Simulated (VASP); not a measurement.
# BHSeCl₂: constrained RPA: how the levels kept from screening move one pair's Coulomb integrals

BHSeCl₂, molecule in box, 5 atoms in the cell. PBE, constrained RPA for the effective Coulomb interaction; PAW potentials Cl_GW, B_GW, Se_GW, H_GW (PBE set).

Room added around the molecule (Å): 8; Target states: HOMO and LUMO; Empty bands asked for: 391; Cutoff of the response function (eV): 80.

## Input

INCAR.step1:
```
SYSTEM = BHSeCl2
ALGO = Normal
EDIFF = 1E-7
ENCUT = 420
GGA = PE
ISMEAR = -1
LASPH = .True.
LCHARG = .False.
LWAVE = .True.
NELM = 150
PREC = Accurate
SIGMA = 0.02
```

INCAR.step2, as INCAR.step1 but for:
```
- NELM = 150
+ LOPTICS = .True.
+ NBANDS = 403
+ NELM = 40
+ NELMIN = 12
```

INCAR.step3:
```
SYSTEM = BHSeCl2
ALGO = CRPA
ENCUT = 420
ENCUTGW = 80
GGA = PE
ISMEAR = -1
LASPH = .True.
LCHARG = .False.
LOCALIZED_BASIS = BLOCH
LWAVE = .False.
NBANDS = 404
NTARGET_STATES = 12 13
PREC = Accurate
PRECFOCK = Fast
SIGMA = 0.02
```

INCAR.step4, as INCAR.step3 but for:
```
+ NCRPA_BANDS = 12 13
```

INCAR.step5 to INCAR.step6 change the same tag again: NCRPA_BANDS = 11 12 13 14, 10 11 12 13 14 15.

KPOINTS:
```
k-points
0
Gamma
  1 1 1
```

POSCAR:
```
BHSeCl2
1.0
   10.2900000000      0.0000000000      0.0000000000
    0.0000000000     11.4600000000      0.0000000000
    0.0000000000      0.0000000000     11.0400000000
Cl B Se H
2 1 1 1
Direct
    0.5343586000      0.5243717300      0.6374864200
    0.6113556900      0.3489005200      0.4466349600
    0.5292079800      0.4761431200      0.4877762700
    0.4355539400      0.5575916300      0.3625135800
    0.3886443100      0.6510994800      0.4422056200
```

Commands (each step's output is kept before the next begins):
```
cat potpaw_PBE.64/Cl_GW/POTCAR potpaw_PBE.64/B_GW/POTCAR potpaw_PBE.64/Se_GW/POTCAR potpaw_PBE.64/H_GW/POTCAR > POTCAR
cp INCAR.step1 INCAR
mpirun -np 4 vasp_std > vasp.out
cp INCAR.step2 INCAR
mpirun -np 4 vasp_std > vasp.out
cp INCAR.step3 INCAR
mpirun -np 4 vasp_std > vasp.out
rm WFULL*.tmp
cp INCAR.step4 INCAR
mpirun -np 4 vasp_std > vasp.out
rm WFULL*.tmp
cp INCAR.step5 INCAR
mpirun -np 4 vasp_std > vasp.out
rm WFULL*.tmp
cp INCAR.step6 INCAR
mpirun -np 4 vasp_std > vasp.out
```

## Result

- Smallest screened Coulomb mean in the table (eV): 6.42
- Largest (eV): 6.49

The same integrals with different levels kept from screening:

| Transitions left out of the screening | Number of target states | Screened Coulomb mean (eV) | Screened exchange between states (eV) | Bare exchange between states (eV) |
|---|---|---|---|---|
| nothing | 2 | 6.42 | 0.39 | 1.03 |
| HOMO and LUMO (bands 12 to 13) | 2 | 6.47 | 0.57 | 1.03 |
| HOMO-1 to LUMO+1 (bands 11 to 14) | 2 | 6.47 | 0.57 | 1.03 |
| HOMO-2 to LUMO+2 (bands 10 to 15) | 2 | 6.49 | 0.59 | 1.03 |

Target levels:

| Band | Energy (eV) | Occupation |
|---|---|---|
| 12 | -6.18 | 1.00 |
| 13 | -1.87 | 0.00 |

VASP 6.6.1 took 149 s on 4 cores (AMD EPYC 9R45 (Zen 5)), a shared host.
